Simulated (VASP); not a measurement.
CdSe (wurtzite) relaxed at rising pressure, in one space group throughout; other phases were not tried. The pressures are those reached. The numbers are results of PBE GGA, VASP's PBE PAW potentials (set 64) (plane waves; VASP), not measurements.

| P (GPa) | V (Å³/atom) | k-mesh |
|---|---|---|
| -0.07 | 29.967 | 6×6×3 |
| 4.98 | 27.334 | 6×6×3 |
| 9.94 | 25.624 | 6×6×4 |
| 19.96 | 23.309 | 6×6×4 |
| 29.94 | 21.292 | 7×7×3 |

A change of mesh leaves a small step in the series. The structure also changes within its space group: c shrinks to 6.62 Å at 19.96 GPa but is 7.11 Å at 29.94 GPa, while a keeps shrinking, so the last row is no longer ordinary compressed wurtzite.

Task: Fit an equation of state and predict the volume at 45.14 GPa.

Result: Least squares on the third-order Birch-Murnaghan form, P = (3B0/2)(y⁷ − y⁵)[1 + (3/4)(B′ − 4)(y² − 1)] with y = (V0/V)^(1/3), gives V0 = 29.763 Å³/atom, B0 = 55 GPa and B′ = 3.2, and so 19.220 Å³/atom. The run gave 18.575 Å³/atom, -3.4 % from the fit. By then c has grown to 7.69 Å and the cell is metallic. The fit mixes rows from before and after the structural change, so its V0, B0 and B′ are not those of wurtzite, and it can't be trusted to extrapolate.

Pressures at which the relaxation failed are left out.

The compound is CdSe, started from the wurtzite structure.
